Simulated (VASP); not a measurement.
OSZICAR of a VASP run on PdIn (CsCl type):

**OSZICAR**
```
...
DAV:   2    -0.100498551264E+02    0.27710E+00   -0.11742E+00  4333   0.141E+01    0.145E+00
DAV:   3    -0.100078613754E+02    0.41994E-01   -0.10820E-01  5092   0.613E+00    0.695E-01
DAV:   4    -0.999643677819E+01    0.11425E-01   -0.19611E-02  5609   0.243E+00    0.552E-01
DAV:   5    -0.999544001505E+01    0.99676E-03   -0.21822E-03  5356   0.683E-01    0.149E-01
DAV:   6    -0.999539601212E+01    0.44003E-04   -0.27568E-04  5789   0.282E-01    0.802E-02
DAV:   7    -0.999540048369E+01   -0.44716E-05   -0.21137E-05  5124   0.514E-02    0.912E-03
DAV:   8    -0.999540082546E+01   -0.34176E-06   -0.12270E-06  5221   0.135E-02    0.470E-03
DAV:   9    -0.999540079800E+01    0.27459E-07   -0.39199E-08  2436   0.245E-03
   7 F= -.99954008E+01 E0= -.99952020E+01  d E =-.596364E-03
       N       E                     dE             d eps       ncg     rms          rms(c)
DAV:   1    -0.100997326858E+02   -0.10433E+00   -0.30933E+00 11166   0.252E+01    0.202E+00
DAV:   2    -0.100176811082E+02    0.82052E-01   -0.29746E-01 11250   0.734E+00    0.844E-01
DAV:   3    -0.100032587448E+02    0.14422E-01   -0.29718E-02 12525   0.317E+00    0.414E-01
DAV:   4    -0.999860383848E+01    0.46549E-02   -0.80906E-03 14244   0.155E+00    0.246E-01
DAV:   5    -0.999833276782E+01    0.27107E-03   -0.83488E-04 12737   0.449E-01    0.907E-02
DAV:   6    -0.999831564813E+01    0.17120E-04   -0.72599E-05 14786   0.123E-01    0.491E-02
DAV:   7    -0.999831587887E+01   -0.23074E-06   -0.55356E-06 13973   0.273E-02    0.658E-03
DAV:   8    -0.999831560149E+01    0.27738E-06   -0.30090E-07  9833   0.876E-03    0.278E-03
DAV:   9    -0.999831561476E+01   -0.13265E-07   -0.28300E-08  5576   0.228E-03
   8 F= -.99983156E+01 E0= -.99979828E+01  d E =-.998445E-03
       N       E                     dE             d eps       ncg     rms          rms(c)
DAV:   1    -0.100675565031E+02   -0.69241E-01   -0.16462E+00 11179   0.122E+01    0.135E+00
DAV:   2    -0.100209035446E+02    0.46653E-01   -0.53656E-02 12465   0.326E+00    0.805E-01
DAV:   3    -0.999817695923E+01    0.22727E-01   -0.37011E-02 13279   0.283E+00    0.173E-01
DAV:   4    -0.999833535512E+01   -0.15840E-03   -0.25869E-03 10614   0.535E-01    0.185E-01
DAV:   5    -0.999832019528E+01    0.15160E-04   -0.10744E-04 16219   0.185E-01    0.390E-02
DAV:   6    -0.999831558742E+01    0.46079E-05   -0.16741E-05 10945   0.419E-02    0.105E-02
DAV:   7    -0.999831558267E+01    0.47517E-08   -0.93673E-07 12484   0.142E-02
   9 F= -.99983156E+01 E0= -.99979826E+01  d E =-.998858E-03
       N       E                     dE             d eps       ncg     rms          rms(c)
DAV:   1    -0.100297755501E+02   -0.31460E-01   -0.15311E+00 11539   0.119E+01    0.881E-01
DAV:   2    -0.100097152902E+02    0.20060E-01   -0.29584E-02 13299   0.253E+00    0.543E-01
DAV:   3    -0.999813239686E+01    0.11583E-01   -0.18430E-02 13349   0.242E+00    0.113E-01
DAV:   4    -0.999823502395E+01   -0.10263E-03   -0.16679E-03 10984   0.436E-01    0.108E-01
DAV:   5    -0.999827314116E+01   -0.38117E-04   -0.13334E-04 15657   0.168E-01    0.345E-02
DAV:   6    -0.999831212827E+01   -0.38987E-04   -0.26944E-05 14116   0.693E-02    0.417E-03
DAV:   7    -0.999831294677E+01   -0.81850E-06   -0.12579E-06 12225   0.140E-02    0.306E-03
DAV:   8    -0.999831522036E+01   -0.22736E-05   -0.53977E-08  6388   0.405E-03    0.329E-04
DAV:   9    -0.999831559348E+01   -0.37312E-06   -0.22082E-08  5268   0.190E-03    0.111E-04
DAV:  10    -0.999831560216E+01   -0.86770E-08   -0.48929E-09  5107   0.817E-04
  10 F= -.99983156E+01 E0= -.99979828E+01  d E =-.998444E-03
       N       E                     dE             d eps       ncg     rms          rms(c)
DAV:   1    -0.100674173780E+02   -0.69102E-01   -0.17070E+00 11125   0.123E+01    0.135E+00
DAV:   2    -0.100209341804E+02    0.46483E-01   -0.54597E-02 12650   0.324E+00    0.806E-01
DAV:   3    -0.999817479103E+01    0.22759E-01   -0.36894E-02 13309   0.283E+00    0.173E-01
DAV:   4    -0.999833454950E+01   -0.15976E-03   -0.25911E-03 10504   0.535E-01    0.185E-01
DAV:   5    -0.999831939771E+01    0.15152E-04   -0.11208E-04 16606   0.203E-01    0.199E-02
DAV:   6    -0.999831552211E+01    0.38756E-05   -0.11992E-05 12553   0.458E-02    0.846E-03
DAV:   7    -0.999831558484E+01   -0.62731E-07   -0.60555E-07 12162   0.102E-02
  11 F= -.99983156E+01 E0= -.99979826E+01  d E =-.998807E-03
       N       E                     dE             d eps       ncg     rms          rms(c)
DAV:   1    -0.100146424753E+02   -0.16327E-01   -0.15132E+00 11267   0.115E+01    0.879E-01
DAV:   2    -0.100001533601E+02    0.14489E-01   -0.30574E-02 13288   0.253E+00    0.544E-01
DAV:   3    -0.999674605798E+01    0.34073E-02   -0.18468E-02 13036   0.240E+00    0.113E-01
DAV:   4    -0.999732241670E+01   -0.57636E-03   -0.17719E-03 11221   0.450E-01    0.112E-01
DAV:   5    -0.999761789380E+01   -0.29548E-03   -0.84094E-05 15058   0.109E-01    0.739E-02
DAV:   6    -0.999829140033E+01   -0.67351E-03   -0.58931E-05 12594   0.129E-01    0.422E-03
DAV:   7    -0.999829391578E+01   -0.25155E-05   -0.55727E-06 11411   0.268E-02    0.320E-03
DAV:   8    -0.999831346955E+01   -0.19554E-04   -0.17358E-07  9203   0.574E-03    0.249E-04
DAV:   9    -0.999831551701E+01   -0.20475E-05   -0.39054E-08  5345   0.230E-03    0.189E-04
DAV:  10    -0.999831559998E+01   -0.82966E-07   -0.12094E-08  5107   0.115E-03
  12 F= -.99983156E+01 E0= -.99979828E+01  d E =-.998444E-03
       N       E                     dE             d eps       ncg     rms          rms(c)
DAV:   1    -0.100674975709E+02   -0.69182E-01   -0.17072E+00 11477   0.124E+01    0.135E+00
DAV:   2    -0.100209218986E+02    0.46576E-01   -0.54034E-02 12375   0.324E+00    0.806E-01
DAV:   3    -0.999817580952E+01    0.22746E-01   -0.36881E-02 13274   0.283E+00    0.174E-01
DAV:   4    -0.999833513993E+01   -0.15933E-03   -0.25832E-03 10750   0.533E-01    0.186E-01
DAV:   5    -0.999831938023E+01    0.15760E-04   -0.11098E-04 16456   0.199E-01    0.228E-02
DAV:   6    -0.999831554201E+01    0.38382E-05   -0.12948E-05 12141   0.433E-02    0.928E-03
DAV:   7    -0.999831558402E+01   -0.42004E-07   -0.71692E-07 12357   0.115E-02
  13 F= -.99983156E+01 E0= -.99979826E+01  d E =-.998827E-03
       N       E                     dE             d eps       ncg     rms          rms(c)
DAV:   1    -0.999670736903E+01    0.16082E-02   -0.19031E+00  5112   0.116E+01    0.661E-01
DAV:   2    -0.999639125774E+01    0.31611E-03   -0.54591E-02  5062   0.255E+00    0.375E-01
DAV:   3    -0.999616235386E+01    0.22890E-03   -0.61600E-03  5651   0.126E+00    0.127E-01
DAV:   4    -0.999840396523E+01   -0.22416E-02   -0.18059E-03  6105   0.634E-01    0.205E-02
DAV:   5    -0.999851507974E+01   -0.11111E-03   -0.11914E-04  4410   0.120E-01    0.117E-02
DAV:   6    -0.999856072850E+01   -0.45649E-04   -0.28003E-06  5659   0.205E-02    0.172E-03
DAV:   7    -0.999856693068E+01   -0.62022E-05   -0.62839E-08  3027   0.325E-03    0.600E-04
DAV:   8    -0.999856842604E+01   -0.14954E-05   -0.27197E-08  2254   0.192E-03    0.149E-04
DAV:   9    -0.999856868684E+01   -0.26080E-06   -0.56345E-09  2142   0.123E-03    0.626E-05
DAV:  10    -0.999856876803E+01   -0.81181E-07   -0.15488E-09  2086   0.567E-04
  14 F= -.99985688E+01 E0= -.99980779E+01  d E =-.147264E-02
       N       E                     dE             d eps       ncg     rms          rms(c)
DAV:   1    -0.999251478770E+01    0.60539E-02   -0.34379E+00  4823   0.115E+01    0.303E-01
DAV:   2    -0.999857865443E+01   -0.60639E-02   -0.63277E-02  4990   0.233E+00    0.125E-01
DAV:   3    -0.999857887044E+01   -0.21601E-06   -0.60225E-04  5401   0.273E-01    0.105E-01
DAV:   4    -0.999856952072E+01    0.93497E-05   -0.62752E-05  5210   0.111E-01    0.556E-02
DAV:   5    -0.999856844306E+01    0.10777E-05   -0.14962E-05  5069   0.672E-02    0.174E-02
DAV:   6    -0.999856880209E+01   -0.35903E-06   -0.12493E-06  4231   0.112E-02    0.473E-03
DAV:   7    -0.999856881234E+01   -0.10247E-07   -0.54962E-08  2261   0.333E-03
  15 F= -.99985688E+01 E0= -.99980779E+01  d E =-.147263E-02
       N       E                     dE             d eps       ncg     rms          rms(c)
DAV:   1    -0.999417961944E+01    0.43892E-02   -0.24807E+00  3780   0.113E+01    0.138E-01
DAV:   2    -0.999876064872E+01   -0.45810E-02   -0.47360E-02  5754   0.261E+00    0.955E-02
DAV:   3    -0.999866668652E+01    0.93962E-04   -0.27748E-04  4743   0.197E-01    0.704E-02
DAV:   4    -0.999856633095E+01    0.10036E-03   -0.30767E-04  4695   0.208E-01    0.155E-02
DAV:   5    -0.999856513105E+01    0.11999E-05   -0.23656E-05  5710   0.545E-02    0.136E-02
DAV:   6    -0.999856435786E+01    0.77318E-06   -0.18005E-06  4935   0.202E-02    0.730E-03
DAV:   7    -0.999856426207E+01    0.95793E-07   -0.63941E-07  4851   0.103E-02
  16 F= -.99985643E+01 E0= -.99980734E+01  d E =-.147261E-02
       N       E                     dE             d eps       ncg     rms          rms(c)
DAV:   1    -0.999427980371E+01    0.42846E-02   -0.37428E+00  3780   0.992E+00    0.168E-01
DAV:   2    -0.999884760802E+01   -0.45678E-02   -0.48273E-02  5346   0.192E+00    0.106E-01
DAV:   3    -0.999873659769E+01    0.11101E-03   -0.71870E-04  4158   0.174E-01    0.791E-02
DAV:   4    -0.999857361280E+01    0.16298E-03   -0.77766E-04  4025   0.176E-01    0.229E-02
DAV:   5    -0.999856578466E+01    0.78281E-05   -0.29326E-05  4452   0.458E-02    0.126E-02
DAV:   6    -0.999856432910E+01    0.14556E-05   -0.45966E-06  4326   0.146E-02    0.549E-03
DAV:   7    -0.999856430374E+01    0.25353E-07   -0.85997E-07  4609   0.646E-03
  17 F= -.99985643E+01 E0= -.99980734E+01  d E =-.147258E-02
```

Task: Which electronic solver shows in the log?

Result: It is blocked Davidson (ALGO = Normal, or the opening steps of other solvers). The INCAR had ALGO = Normal.

Task: Can the final energy be trusted as converged?

Result: Self-consistency was reached. But this is a finite-difference run for elastic constants (IBRION = 6), whose later steps displace atoms or strain the cell, so the last energy is that of a distorted structure and not of the relaxed crystal. It stopped with EDIFF = 1E-7, NELM = 100 (PBEsol GGA, plane waves, VASP's PBE PAW potentials (set 64)).

The compound is PdIn in the CsCl type structure. It was relaxed first. The electron count is odd and the run is not spin-polarised, which forces a metal.
